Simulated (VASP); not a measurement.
These are PBEsol GGA, VASP's PBE PAW potentials (set 64) (plane waves; VASP 6.6.1) values and carry that method's errors.

VASP ran on this input.

INCAR:
```
SYSTEM = K
PREC = Accurate
ENCUT = 500
EDIFF = 1E-6
NELM = 100
ALGO = Normal
LREAL = .FALSE.
LASPH = .TRUE.
ISMEAR = 1
SIGMA = 0.1
GGA = PS
LWAVE = .FALSE.
LCHARG = .FALSE.
IBRION = 2
ISIF = 3
NSW = 40
EDIFFG = -0.02
PSTRESS = 200
```

### POSCAR
```
K
1.0
 -1.8891582964   1.8891582964   1.8891582964
  1.8891582964  -1.8891582964   1.8891582964
  1.8891582964   1.8891582964  -1.8891582964
K
1
Cart
  0.0000000000   0.0000000000   0.0000000000
```

File KPOINTS:
```
Automatic
0
Gamma
14 14 14
0 0 0
```

POTCAR, in this order: K_sv (PBE.64 set). Program: vasp_std.

What VASP printed:

### OSZICAR
```
       N       E                     dE             d eps       ncg     rms          rms(c)
DAV:   1     0.492422832121E+02    0.49242E+02   -0.43879E+03  1664   0.973E+02
DAV:   2     0.109119926599E+01   -0.48151E+02   -0.47644E+02  1736   0.233E+02
DAV:   3     0.190977930574E+00   -0.90022E+00   -0.89059E+00  2608   0.321E+01
DAV:   4     0.174435563753E+00   -0.16542E-01   -0.16477E-01  2352   0.267E+00
DAV:   5     0.174392263956E+00   -0.43300E-04   -0.43298E-04  2672   0.115E-01    0.607E+00
DAV:   6     0.187921871369E+00    0.13530E-01   -0.45308E-02  1792   0.234E+00    0.409E+00
DAV:   7     0.183421354913E+00   -0.45005E-02   -0.48654E-02  2296   0.232E+00    0.639E-01
DAV:   8     0.184594564365E+00    0.11732E-02   -0.70202E-03  1832   0.105E+00    0.160E-01
DAV:   9     0.184600258973E+00    0.56946E-05   -0.14072E-04  2680   0.109E-01    0.451E-02
DAV:  10     0.184599828884E+00   -0.43009E-06   -0.11052E-05  2128   0.428E-02    0.759E-03
DAV:  11     0.184599846443E+00    0.17559E-07   -0.31725E-07  1600   0.766E-03
   1 F= 0.35511451E+01 E0= 0.35512864E+01  d E =0.355115E+01
       N       E                     dE             d eps       ncg     rms          rms(c)
DAV:   1     0.220834662235E+00    0.36235E-01   -0.61918E-01  1952   0.951E+00    0.119E+00
DAV:   2     0.241595963352E+00    0.20761E-01   -0.51572E-02  1984   0.274E+00    0.376E-01
DAV:   3     0.245322375222E+00    0.37264E-02   -0.20797E-02  2464   0.131E+00    0.333E-01
DAV:   4     0.244758760747E+00   -0.56361E-03   -0.62629E-04  2704   0.248E-01    0.787E-02
DAV:   5     0.244577284471E+00   -0.18148E-03   -0.53521E-04  2312   0.162E-01    0.396E-02
DAV:   6     0.244552204829E+00   -0.25080E-04   -0.21359E-05  2688   0.381E-02    0.309E-03
DAV:   7     0.244552426498E+00    0.22167E-06   -0.53172E-07  1024   0.610E-03
   2 F= 0.35500916E+01 E0= 0.35501189E+01  d E =-.105346E-02
```

OUTCAR:
```
------------------------ aborting loop because EDIFF is reached ----------------------------------------
  FORCE on cell =-STRESS in cart. coord.  units (eV):
  Direction    XX          YY          ZZ          XY          YZ          ZX
  --------------------------------------------------------------------------------------
  Total        3.3171670      3.3171670      3.3171670      0.0000000      0.0000000      0.0000000
  in kB      200.7035346    200.7035346    200.7035346      0.0000000      0.0000000      0.0000000
  external PRESSURE =       0.7035346 kB  Pullay stress =     200.0000000 kB
  volume of cell :       26.48
      direct lattice vectors                 reciprocal lattice vectors
    -1.877677356  1.877677356  1.877677356     0.000000000  0.266286430  0.266286430
     1.877677356 -1.877677356  1.877677356     0.266286430  0.000000000  0.266286430
     1.877677356  1.877677356 -1.877677356     0.266286430  0.266286430  0.000000000
 POSITION                                       TOTAL-FORCE (eV/Angst)
 -----------------------------------------------------------------------------------
      0.00000      0.00000      0.00000         0.000000      0.000000      0.000000
 -----------------------------------------------------------------------------------
    total drift:                               -0.000000      0.000000      0.000000
  FREE ENERGIE OF THE ION-ELECTRON SYSTEM (eV)
  ---------------------------------------------------
  free  energy   TOTEN  =         0.2445524265 eV

  energy  without entropy=        0.2446342215  energy(sigma->0) =        0.24457969
  enthalpy is  TOTEN    =         3.5500916210 eV   P V=        3.3055391945

 reached required accuracy - stopping structural energy minimisation
```
(Selected blocks of OUTCAR.)

File CONTCAR:
```
K
   1.00000000000000
    -1.8776773556748036    1.8776773556748034    1.8776773556748036
     1.8776773556748036   -1.8776773556748034    1.8776773556748036
     1.8776773556748036    1.8776773556748034   -1.8776773556748036
  K
     1
Direct
     0.0000000000000000    0.0000000000000000    0.0000000000000000
```

### OUTCAR
```
 val. band max:        3.6934616201   @ k =  -0.4286   0.4286   0.1429

 cond. band min:       3.7159823539   @ k =  -0.4286   0.4286   0.4286


 Fermi energy:         3.7003323312

 k-point     1 :       0.0000    0.0000    0.0000
  band No.  band energies     occupation
      1     -28.7937      2.00000
      2     -11.6022      2.00000
      3     -11.6022      2.00000
      4     -11.6022      2.00000
      5       0.1686      2.00000
      6       8.2885      0.00000
      7       8.2885      0.00000
      8       8.2885      0.00000

 k-point     2 :       0.0714    0.0000    0.0000
  band No.  band energies     occupation
      1     -28.7802      2.00000
      2     -11.6851      2.00000
      3     -11.6232      2.00000
      4     -11.6036      2.00000
      5       0.3422      2.00000
      6       8.1349      0.00000
      7       8.1908      0.00000
      8       8.4474      0.00000

 k-point     3 :       0.1429    0.0000    0.0000
  band No.  band energies     occupation
      1     -28.7422      2.00000
      2     -11.9096      2.00000
      3     -11.6815      2.00000
      4     -11.6077      2.00000
      5       0.8281      2.00000
      6       7.7489      0.00000
      7       7.7665      0.00000
      8       8.9156      0.00000

 k-point     4 :       0.2143    0.0000    0.0000
  band No.  band energies     occupation
      1     -28.6864      2.00000
      2     -12.2164      2.00000
      3     -11.7641      2.00000
      4     -11.6138      2.00000
      5       1.5293      2.00000
      6       7.0676      0.00000
      7       7.2745      0.00000
      8       9.6680      0.00000

 k-point     5 :       0.2857    0.0000    0.0000
  band No.  band energies     occupation
      1     -28.6236      2.00000
      2     -12.5368      2.00000
      3     -11.8539      2.00000
      4     -11.6206      2.00000
      5       2.2909      2.00000
      6       6.4511      0.00000
      7       6.8261      0.00000
...
```

The crystal is elemental K in the bcc structure. This run relaxes it under an external pressure of 20 GPa, where real potassium has already left bcc for other phases, so the cell is hypothetical. It is a metal: the printed band edges are only the mesh's levels nearest the Fermi energy, not a gap. Symmetry was kept, so distortions that lower it aren't found.
